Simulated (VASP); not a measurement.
# DyN (F-43m) in VASP: single point with PBE+U

Aim: the single point of DyN with PBE+U.

Program: VASP 6.6.1. These are calculated values, not measurements. Logs are shortened: lines on timing, memory, paths and dates and some standing lists are left out, and cuts for length are marked.

### Step 1. The cell of the first run

It takes space group F-43m (No. 216, cubic). Conventional cell: a = 5.402 Å, b = 5.402 Å, c = 5.402 Å, α = 90.00°, β = 90.00°, γ = 90.00°. Within 3.1 Å of Dy (site symmetry -43m) lie 4 N at 2.34 Å. N (site symmetry -43m) has 4 Dy at 2.34 Å within 3.1 Å.

### Step 2. Single point, PBE+U, collinear spin, ferromagnetic start

The input, INCAR:

```
SYSTEM = DyN
  PREC = Accurate
  ENCUT = 600
  EDIFF = 1E-6
  ISMEAR = 0
  SIGMA = 0.05
  LREAL = .FALSE.
  LASPH = .TRUE.
  NELM = 200
  ALGO = Normal
  ISIF = 2
  LWAVE = .FALSE.
  LCHARG = .FALSE.
  ISPIN = 2
  MAGMOM = 5 0
  LORBIT = 11
  LMAXMIX = 6
  LDAU = .TRUE.
  LDAUTYPE = 2
  LDAUL = 3 -1
  LDAUU = 5 0
  LDAUJ = 0 0
  LDAUPRINT = 1
  GGA = PE
  NBANDS = 24
  GGA_COMPAT = .FALSE.
```

The input, KPOINTS:

```
Automatic mesh
0
G
  6 6 6
  0 0 0
```

The input, POSCAR:

```
DyN
1.0
    0.0000000000      2.7009243000      2.7009243000
    2.7009243000      0.0000000000      2.7009243000
    2.7009243000      2.7009243000      0.0000000000
Dy N
1 1
Direct
    0.0000000000      0.0000000000      0.0000000000
    0.2500000000      0.2500000000      0.2500000000
```

Potentials or basis: VASP PAW PBE potentials, release 64 (Dy, N).

Command:

```sh
cat potpaw_PBE.64/Dy/POTCAR potpaw_PBE.64/N/POTCAR > POTCAR
mpirun -np 1 vasp_std > vasp.out
```

OUTCAR:

```text
SYSTEM = DyN
   PREC = Accurate
   ENCUT = 600
   EDIFF = 1E-6
   ISMEAR = 0
   LREAL = .FALSE.
   LASPH = .TRUE.
   NELM = 200
   ISIF = 2
   ISPIN = 2
   LORBIT = 11
   GGA = PE

 ion  position               nearest neighbor table
   1  0.000  0.000  0.000-   2 2.34   2 2.34   2 2.34   2 2.34
   2  0.250  0.250  0.250-   1 2.34   1 2.34   1 2.34   1 2.34

  LATTYP: Found a face centered cubic cell.
 ALAT       =     5.4018486000

  Lattice vectors:

 A1 = (   0.0000000000,   2.7009243000,   2.7009243000)
 A2 = (   2.7009243000,   0.0000000000,   2.7009243000)
 A3 = (   2.7009243000,   2.7009243000,   0.0000000000)

Analysis of symmetry for initial positions (statically):
=====================================================================
 Subroutine PRICEL returns:
 Original cell was already a primitive cell.

 Routine SETGRP: Setting up the symmetry group for a
 face centered cubic supercell.

 Subroutine GETGRP returns: Found 24 space group operations
 (whereof 24 operations were pure point group operations)
 out of a pool of 48 trial point group operations.

The static configuration has the point symmetry T_d .

Analysis of symmetry for dynamics (positions and initial velocities):
=====================================================================
 Subroutine PRICEL returns:
 Original cell was already a primitive cell.

 Routine SETGRP: Setting up the symmetry group for a
 face centered cubic supercell.

 Subroutine GETGRP returns: Found 24 space group operations
 (whereof 24 operations were pure point group operations)
 out of a pool of 48 trial point group operations.

The dynamic configuration has the point symmetry T_d .

Analysis of structural, dynamic, and magnetic symmetry:
=====================================================================
 Subroutine PRICEL returns:
 Original cell was already a primitive cell.

 Routine SETGRP: Setting up the symmetry group for a
 face centered cubic supercell.

 Subroutine GETGRP returns: Found 24 space group operations
 (whereof 24 operations were pure point group operations)
 out of a pool of 48 trial point group operations.

The overall configuration has the point symmetry T_d .

 Subroutine INISYM returns: Found 24 space group operations
 (whereof 24 operations are pure point group operations),
 and found     1 'primitive' translations

----------------------------------------------------------------------------------------

                                     Primitive cell

  volume of cell :      39.4064

  direct lattice vectors                    reciprocal lattice vectors
     0.000000000  2.700924300  2.700924300    -0.185121812  0.185121812  0.185121812
     2.700924300  0.000000000  2.700924300     0.185121812 -0.185121812  0.185121812
     2.700924300  2.700924300  0.000000000     0.185121812  0.185121812 -0.185121812

  length of vectors
     3.819683776  3.819683776  3.819683776     0.320640384  0.320640384  0.320640384

  position of ions in fractional coordinates (direct lattice)
     0.000000000  0.000000000  0.000000000
     0.250000000  0.250000000  0.250000000

  ion indices of the primitive-cell ions
   primitive index   ion index
                 1           1
                 2           2

----------------------------------------------------------------------------------------

 KPOINTS: Automatic mesh

Automatic generation of k-mesh.
 Grid dimensions read from file:
 generate k-points for:    6    6    6

 Generating k-lattice:

[... 60 lines left out ...]
   POTIM  = 0.5000    time-step for ionic-motion
   TEBEG  =    0.0;   TEEND  =   0.0 temperature during run
   PSTRESS=    0.0 pullay stress
   NELECT =      25.0000    total number of electrons
   NUPDOWN=      -1.0000    fix difference up-down
   EMIN   =  10.00;   EMAX   =-10.00  energy-range for DOS
   EFERMI =   0.00;   METHOD = LEGACY
   ISMEAR =     0;   SIGMA  =   0.05  broadening in eV -4-tet -1-fermi 0-gaus
   EFERMI_NEDOS =   21; number of points for ismear=-14 and -15
   IALGO  =     38    algorithm
   IMIX   =      4    mixing-type and parameters
     AMIX     =   0.40;   BMIX     =  1.00
     AMIX_MAG =   1.60;   BMIX_MAG =  1.00
  volume/ion in A,a.u.               =      19.70       132.96
  Fermi-wavevector in a.u.,A,eV,Ry     =   1.406692  2.658263 26.922978  1.978783
  Thomas-Fermi vector in A             =   2.529027
   LORBIT       =     11    0 simple, 1 ext, 2 COOP (PROOUT), +10 PAW based schemes
 LDA+U is selected, type is set to LDAUTYPE =  2
   angular momentum for each species LDAUL =     3   -1
   U (eV)           for each species LDAUU =   5.0  0.0
   J (eV)           for each species LDAUJ =   0.0  0.0
   GGA     = PE    functional components
   LHFCALC =     F    Hartree Fock is set to
   AEXX    =    0.0000 exact exchange contribution
   IVDW    =     0    specifies the selected vdW correction
   LEPSILON=     F    determine dielectric tensor
   LRPA    =     F    only Hartree local field effects (RPA)
 spin polarized calculation
 Gauss-broadening in eV      SIGMA  =   0.05
  energy-cutoff  :      600.00
  volume of cell :       39.41
 maximum number of plane-waves:      1363
 NGX is ok and might be reduce to    32
   NGX = 15   NGY = 15   NGZ = 15

atom =   1  type =  1  l = 3

 onsite density matrix

spin component  1

  0.9978  0.0000 -0.0001 -0.0000 -0.0000  0.0000  0.0000
  0.0000  0.9972  0.0000  0.0000 -0.0000 -0.0000  0.0000
 -0.0001  0.0000  0.9979  0.0000  0.0000 -0.0000  0.0000
 -0.0000  0.0000  0.0000  0.9977 -0.0000 -0.0000  0.0000
 -0.0000 -0.0000  0.0000 -0.0000  0.9979 -0.0000  0.0001
  0.0000 -0.0000 -0.0000 -0.0000 -0.0000  0.9980 -0.0000
  0.0000  0.0000  0.0000  0.0000  0.0001 -0.0000  0.9978

spin component  2

  0.2798 -0.0000 -0.3548 -0.0000  0.0000 -0.0000 -0.0000
 -0.0000  0.0091 -0.0000  0.0000 -0.0000  0.0000  0.0000
 -0.3548 -0.0000  0.4631 -0.0000 -0.0000 -0.0000 -0.0000
 -0.0000  0.0000 -0.0000  0.0050  0.0000  0.0000  0.0000
  0.0000 -0.0000 -0.0000  0.0000  0.4631  0.0000  0.3548
 -0.0000  0.0000 -0.0000  0.0000  0.0000  0.7379  0.0000
 -0.0000  0.0000 -0.0000  0.0000  0.3548  0.0000  0.2798

 occupancies and eigenvectors

  o =  0.0050  v =  0.0000  0.0000  0.0000  0.0000  0.0000  0.0000  0.0000  0.0000 -0.0000 -0.0000  1.0000  0.0008 -0.0000 -0.0010      0.0000  0.0000  0.0000  0.0000  0.0000  0.0000  0.0000  0.0000  0.0000  0.0000  0.0000  0.0000  0.0000  0.0000
  o =  0.0050  v =  0.0000  0.0000  0.0000  0.0000  0.0000  0.0000  0.0000  0.0000 -0.0000  0.0000 -0.0013  0.6124  0.0000 -0.7906      0.0000  0.0000  0.0000  0.0000  0.0000  0.0000  0.0000  0.0000  0.0000  0.0000  0.0000  0.0000  0.0000  0.0000
  o =  0.0050  v =  0.0000  0.0000  0.0000  0.0000  0.0000  0.0000  0.0000 -0.7906  0.0000 -0.6124 -0.0000  0.0000 -0.0000 -0.0000      0.0000  0.0000  0.0000  0.0000  0.0000  0.0000  0.0000  0.0000  0.0000  0.0000  0.0000  0.0000  0.0000  0.0000
  o =  0.0091  v =  0.0000  0.0000  0.0000  0.0000  0.0000  0.0000  0.0000  0.0000  1.0000 -0.0000  0.0000  0.0000  0.0000 -0.0000      0.0000  0.0000  0.0000  0.0000  0.0000  0.0000  0.0000  0.0000  0.0000  0.0000  0.0000  0.0000  0.0000  0.0000
  o =  0.7379  v =  0.0000  0.0000  0.0000  0.0000  0.0000  0.0000  0.0000  0.0000  0.0000 -0.0000  0.0000 -0.0009  1.0000 -0.0007      0.0000  0.0000  0.0000  0.0000  0.0000  0.0000  0.0000  0.0000  0.0000  0.0000  0.0000  0.0000  0.0000  0.0000
  o =  0.7379  v =  0.0000  0.0000  0.0000  0.0000  0.0000  0.0000  0.0000  0.0000  0.0000  0.0000  0.0000  0.7906  0.0011  0.6124      0.0000  0.0000  0.0000  0.0000  0.0000  0.0000  0.0000  0.0000  0.0000  0.0000  0.0000  0.0000  0.0000  0.0000
  o =  0.7379  v =  0.0000  0.0000  0.0000  0.0000  0.0000  0.0000  0.0000  0.6124  0.0000 -0.7906 -0.0000  0.0000 -0.0000 -0.0000      0.0000  0.0000  0.0000  0.0000  0.0000  0.0000  0.0000  0.0000  0.0000  0.0000  0.0000  0.0000  0.0000  0.0000
  o =  0.9972  v = -0.0000  1.0000 -0.0000 -0.0000  0.0000 -0.0000 -0.0000  0.0000  0.0000  0.0000  0.0000  0.0000  0.0000  0.0000      0.0000  0.0000  0.0000  0.0000  0.0000  0.0000  0.0000  0.0000  0.0000  0.0000  0.0000  0.0000  0.0000  0.0000
  o =  0.9977  v = -0.0003  0.0000 -0.0002  0.0064 -0.6124  0.0000  0.7906  0.0000  0.0000  0.0000  0.0000  0.0000  0.0000  0.0000      0.0000  0.0000  0.0000  0.0000  0.0000  0.0000  0.0000  0.0000  0.0000  0.0000  0.0000  0.0000  0.0000  0.0000
  o =  0.9977  v =  0.7906  0.0000  0.6124 -0.0000 -0.0002  0.0000  0.0003  0.0000  0.0000  0.0000  0.0000  0.0000  0.0000  0.0000      0.0000  0.0000  0.0000  0.0000  0.0000  0.0000  0.0000  0.0000  0.0000  0.0000  0.0000  0.0000  0.0000  0.0000
  o =  0.9977  v =  0.0000  0.0000  0.0000  1.0000  0.0039  0.0000 -0.0050  0.0000  0.0000  0.0000  0.0000  0.0000  0.0000  0.0000      0.0000  0.0000  0.0000  0.0000  0.0000  0.0000  0.0000  0.0000  0.0000  0.0000  0.0000  0.0000  0.0000  0.0000
  o =  0.9980  v = -0.0000  0.0000  0.0000 -0.0000 -0.0009  1.0000 -0.0007  0.0000  0.0000  0.0000  0.0000  0.0000  0.0000  0.0000      0.0000  0.0000  0.0000  0.0000  0.0000  0.0000  0.0000  0.0000  0.0000  0.0000  0.0000  0.0000  0.0000  0.0000
  o =  0.9980  v = -0.5814  0.0000  0.7505 -0.0000 -0.2484 -0.0004 -0.1924  0.0000  0.0000  0.0000  0.0000  0.0000  0.0000  0.0000      0.0000  0.0000  0.0000  0.0000  0.0000  0.0000  0.0000  0.0000  0.0000  0.0000  0.0000  0.0000  0.0000  0.0000
  o =  0.9980  v =  0.1924 -0.0000 -0.2484 -0.0000 -0.7505 -0.0010 -0.5814  0.0000  0.0000  0.0000  0.0000  0.0000  0.0000  0.0000      0.0000  0.0000  0.0000  0.0000  0.0000  0.0000  0.0000  0.0000  0.0000  0.0000  0.0000  0.0000  0.0000  0.0000

 number of electron      24.9999997 magnetization       5.0004402

 Free energy of the ion-electron system (eV)
  ---------------------------------------------------
  ext. energy  EPLUGINS =         0.00000000
  ---------------------------------------------------
  free energy    TOTEN  =       -16.99438784 eV

  energy without entropy =      -16.98545415  energy(sigma->0) =      -16.98992099

 E-fermi :   1.8292     XC(G=0): -10.0473

 val. band max:        1.8266928993   @ k =  -0.3333   0.3333   0.1667
 cond. band min:       1.8389977492   @ k =  -0.3333   0.1667   0.0000
 fundamental gap:      0.0123048499
 Fermi energy:         1.8291839822

 spin component 1

 k-point     1 :       0.0000    0.0000    0.0000
  band No.  band energies     occupation
      1     -43.9294      1.00000
      2     -19.5668      1.00000
      3     -19.5668      1.00000
      4     -19.5668      1.00000
      5     -10.7948      1.00000
      6      -3.2487      1.00000
[... 421 lines left out ...]
     23      14.2255      0.00000
     24      14.9558      0.00000
 Fermi energy:         1.8291839822

 spin component 2

 k-point     1 :       0.0000    0.0000    0.0000
  band No.  band energies     occupation
      1     -41.8072      1.00000
      2     -18.0539      1.00000
      3     -18.0539      1.00000
      4     -18.0539      1.00000
      5     -10.4527      1.00000
      6       0.0207      1.00000
[... 421 lines left out ...]
     23      14.8121      0.00000
     24      15.5116      0.00000

------------------------ aborting loop because EDIFF is reached ----------------------------------------

  FORCE on cell =-STRESS in cart. coord.  units (eV):
  Direction    XX          YY          ZZ          XY          YZ          ZX
  --------------------------------------------------------------------------------------
  -------------------------------------------------------------------------------------
  Total       -1.2508783     -1.2508783     -1.2508783      0.0000000      0.0000000     -0.0000000
  in kB      -50.8579000    -50.8579000    -50.8579000      0.0000000      0.0000000     -0.0000000
  external PRESSURE =     -50.8579000 kB  Pullay stress =       0.0000000 kB

 VOLUME and BASIS-vectors are now :
 -----------------------------------------------------------------------------
  energy-cutoff  :      600.00
  volume of cell :       39.41
      direct lattice vectors                 reciprocal lattice vectors
     0.000000000  2.700924300  2.700924300    -0.185121812  0.185121812  0.185121812
     2.700924300  0.000000000  2.700924300     0.185121812 -0.185121812  0.185121812
     2.700924300  2.700924300  0.000000000     0.185121812  0.185121812 -0.185121812

 POSITION                                       TOTAL-FORCE (eV/Angst)
 -----------------------------------------------------------------------------------
      0.00000      0.00000      0.00000         0.000000     -0.000000      0.000000
      1.35046      1.35046      1.35046        -0.000000      0.000000     -0.000000
 -----------------------------------------------------------------------------------
    total drift:                                0.000000      0.000000      0.000000

  FREE ENERGIE OF THE ION-ELECTRON SYSTEM (eV)
  ---------------------------------------------------
  free  energy   TOTEN  =       -16.9943878369 eV

  energy  without entropy=      -16.9854541523  energy(sigma->0) =      -16.98992099

 total charge

# of ion       s       p       d       f       tot
--------------------------------------------------
    1        2.108   5.876   0.597   9.212  17.793
    2        1.258   2.361   0.000   0.000   3.619
--------------------------------------------------
tot          3.367   8.236   0.597   9.212  21.412

 magnetization (x)

# of ion       s       p       d       f       tot
--------------------------------------------------
    1        0.007  -0.050   0.033   4.743   4.732
    2       -0.000   0.119   0.000   0.000   0.119
--------------------------------------------------
tot          0.006   0.069   0.033   4.743   4.851
```

Run time: 76 s. Hardware: 1 thread of Intel Xeon 8481C, shared host; peak memory 0.23 GiB.

What came out:

- Free energy: -16.9944 eV
- Pressure: -5.1 GPa
- Band gap on the k mesh: zero (filled and empty bands overlap)
- Net moment: 5.00 μB per cell
- Site moments: Dy +4.73; N +0.12 μB
- Valence electrons inside the program's atomic spheres: Dy 17.79; N 3.62

Eigenvalues of the final occupation matrices:
| site | spin | trace | eigenvalues |
| --- | --- | --- | --- |
| site 1 f | 1 | 6.98 | 1.00 1.00 1.00 1.00 1.00 1.00 1.00 |
| site 1 f | 2 | 2.24 | 0.01 0.01 0.01 0.01 0.74 0.74 0.74 |

Caveat: the magnetic or orbital state may not be the lowest; the cell stands under tension; spin-orbit coupling is left out, which moves the levels of the heavy elements.
